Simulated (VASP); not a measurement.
Computed with PBEsol GGA, VASP's PBE PAW potentials (set 64) (plane waves; VASP).

VASP ran on this input.

KPOINTS:
```
Automatic mesh
0
Gamma
15 15 15
0 0 0
```

**INCAR**
```
! general
SYSTEM  = TiN
PREC    = Accurate
ENCUT   = 620   ! plane-wave cut-off (eV)
LREAL   = F   ! projection in real space or not
LASPH   = T   ! aspherical one-centre terms

! electronic loop
EDIFF   = 1E-6   ! SCF stop (eV)
NELM    = 100   ! most electronic steps
ALGO    = Normal
LMAXMIX = 4

! smearing
ISMEAR  = 1
SIGMA   = 0.1

! functional
GGA     = PS   ! PBEsol

! ions
IBRION  = 2   ! conjugate gradients
NSW     = 40
ISIF    = 3
EDIFFG  = -0.02
PSTRESS = 200

! output
LWAVE   = F
LCHARG  = F
```

### POSCAR
```
TiN
1.0
  0.0000000000   2.0809617598   2.0809617598
  2.0809617598   0.0000000000   2.0809617598
  2.0809617598   2.0809617598   0.0000000000
Ti N
1 1
direct
  0.0000000000   0.0000000000   0.0000000000
  0.5000000000   0.5000000000   0.5000000000
```

POTCAR, in this order: Ti_sv N (PBE.64 set). Program: vasp_std.

The run wrote:

File OSZICAR:
```
       N       E                     dE             d eps       ncg     rms          rms(c)
DAV:   1     0.156359078280E+03    0.15636E+03   -0.98625E+03  2884   0.192E+03
DAV:   2    -0.108288259865E+02   -0.16719E+03   -0.16015E+03  2984   0.455E+02
DAV:   3    -0.249402010748E+02   -0.14111E+02   -0.13727E+02  3620   0.127E+02
DAV:   4    -0.256497388323E+02   -0.70954E+00   -0.69440E+00  3936   0.272E+01
DAV:   5    -0.256697070565E+02   -0.19968E-01   -0.19965E-01  3800   0.402E+00    0.202E+01
DAV:   6    -0.209995296486E+02    0.46702E+01   -0.28487E+01  3488   0.734E+01    0.674E+00
DAV:   7    -0.207925616307E+02    0.20697E+00   -0.27779E+00  3304   0.226E+01    0.559E+00
DAV:   8    -0.208527735675E+02   -0.60212E-01   -0.99699E-01  3056   0.146E+01    0.458E+00
DAV:   9    -0.207697250038E+02    0.83049E-01   -0.21163E-01  3052   0.755E+00    0.121E+00
DAV:  10    -0.207675679084E+02    0.21571E-02   -0.87126E-02  3084   0.450E+00    0.791E-01
DAV:  11    -0.207645659866E+02    0.30019E-02   -0.12557E-02  3084   0.175E+00    0.118E-01
DAV:  12    -0.207644947892E+02    0.71197E-04   -0.79393E-04  4372   0.425E-01    0.311E-02
DAV:  13    -0.207645020208E+02   -0.72316E-05   -0.56896E-05  3380   0.104E-01    0.586E-03
DAV:  14    -0.207645022299E+02   -0.20905E-06   -0.26665E-06  2948   0.175E-02
   1 F= -.18514714E+02 E0= -.18514788E+02  d E =-.185147E+02
       N       E                     dE             d eps       ncg     rms          rms(c)
DAV:   1    -0.215724551094E+02   -0.80795E+00   -0.28115E+01  2912   0.868E+01    0.108E+01
DAV:   2    -0.206067671237E+02    0.96569E+00   -0.29638E+00  3136   0.313E+01    0.293E+00
DAV:   3    -0.204938519123E+02    0.11292E+00   -0.65036E-01  3524   0.776E+00    0.570E-01
DAV:   4    -0.205080716907E+02   -0.14220E-01   -0.12922E-01  3412   0.406E+00    0.686E-01
DAV:   5    -0.205208500366E+02   -0.12778E-01   -0.16760E-02  4308   0.131E+00    0.408E-01
DAV:   6    -0.205307336310E+02   -0.98836E-02   -0.11630E-02  3220   0.897E-01    0.379E-01
DAV:   7    -0.205338379984E+02   -0.31044E-02   -0.70403E-03  4480   0.873E-01    0.617E-02
DAV:   8    -0.205341203349E+02   -0.28234E-03   -0.41229E-04  3924   0.222E-01    0.210E-02
DAV:   9    -0.205341456340E+02   -0.25299E-04   -0.11526E-04  3564   0.779E-02    0.850E-03
DAV:  10    -0.205341466980E+02   -0.10640E-05   -0.76747E-06  3716   0.260E-02    0.369E-03
DAV:  11    -0.205341464609E+02    0.23713E-06   -0.32195E-07  1516   0.638E-03
   2 F= -.18464088E+02 E0= -.18464134E+02  d E =0.506258E-01
       N       E                     dE             d eps       ncg     rms          rms(c)
DAV:   1    -0.212062786026E+02   -0.67213E+00   -0.13018E+01  2896   0.631E+01    0.746E+00
DAV:   2    -0.207507903072E+02    0.45549E+00   -0.19942E+00  2996   0.236E+01    0.196E+00
DAV:   3    -0.206974709332E+02    0.53319E-01   -0.36694E-01  3436   0.605E+00    0.642E-01
DAV:   4    -0.207047907914E+02   -0.73199E-02   -0.91012E-02  3132   0.340E+00    0.462E-01
DAV:   5    -0.207155158331E+02   -0.10725E-01   -0.19443E-02  4528   0.126E+00    0.266E-01
DAV:   6    -0.207164218649E+02   -0.90603E-03   -0.56100E-04  3152   0.198E-01    0.240E-01
DAV:   7    -0.207196376407E+02   -0.32158E-02   -0.49028E-03  3508   0.590E-01    0.719E-02
DAV:   8    -0.207196450220E+02   -0.73814E-05   -0.11610E-03  3336   0.321E-01    0.512E-02
DAV:   9    -0.207197490072E+02   -0.10399E-03   -0.27351E-04  3060   0.167E-01    0.204E-02
DAV:  10    -0.207197536698E+02   -0.46626E-05   -0.52045E-05  4020   0.581E-02    0.109E-02
DAV:  11    -0.207197532005E+02    0.46926E-06   -0.38737E-06  3008   0.133E-02
   3 F= -.18530551E+02 E0= -.18530613E+02  d E =-.158371E-01
```

### OUTCAR
```
------------------------ aborting loop because EDIFF is reached ----------------------------------------
  FORCE on cell =-STRESS in cart. coord.  units (eV):
  Direction    XX          YY          ZZ          XY          YZ          ZX
  --------------------------------------------------------------------------------------
  Total        2.1656285      2.1656285      2.1656285      0.0000000     -0.0000000     -0.0000000
  in kB      197.8463457    197.8463457    197.8463457      0.0000000     -0.0000000     -0.0000000
  external PRESSURE =      -2.1536543 kB  Pullay stress =     200.0000000 kB
  volume of cell :       17.54
      direct lattice vectors                 reciprocal lattice vectors
     0.000000000  2.062111633  2.062111633    -0.242469899  0.242469899  0.242469899
     2.062111633 -0.000000000  2.062111633     0.242469899 -0.242469899  0.242469899
     2.062111633  2.062111633  0.000000000     0.242469899  0.242469899 -0.242469899
 POSITION                                       TOTAL-FORCE (eV/Angst)
 -----------------------------------------------------------------------------------
      0.00000     -0.00000      0.00000         0.000000      0.000000      0.000000
      2.06211      2.06211      2.06211        -0.000000     -0.000000     -0.000000
 -----------------------------------------------------------------------------------
    total drift:                                0.000000     -0.000000     -0.000000
  FREE ENERGIE OF THE ION-ELECTRON SYSTEM (eV)
  ---------------------------------------------------
  free  energy   TOTEN  =       -20.7197532005 eV

  energy  without entropy=      -20.7199397332  energy(sigma->0) =      -20.71981538
  enthalpy is  TOTEN    =       -18.5305507511 eV   P V=        2.1892024494

 reached required accuracy - stopping structural energy minimisation
```
(Selected blocks of OUTCAR.)

File CONTCAR:
```
TiN
   1.00000000000000
     0.0000000000000000    2.0621116325707014    2.0621116325707014
     2.0621116325707014   -0.0000000000000000    2.0621116325707014
     2.0621116325707014    2.0621116325707014    0.0000000000000000
  Ti              N
     1     1
Direct
     0.0000000000000000    0.0000000000000000    0.0000000000000000
     0.5000000000000000    0.5000000000000000    0.5000000000000000
```

Energy and stress use the plane-wave basis of the starting cell.

The compound is TiN in the rock salt structure. This run relaxes it under an external pressure of 20 GPa. Symmetry was kept, so distortions that lower it aren't found. The electron count is odd and the run is not spin-polarised, which forces a metal.
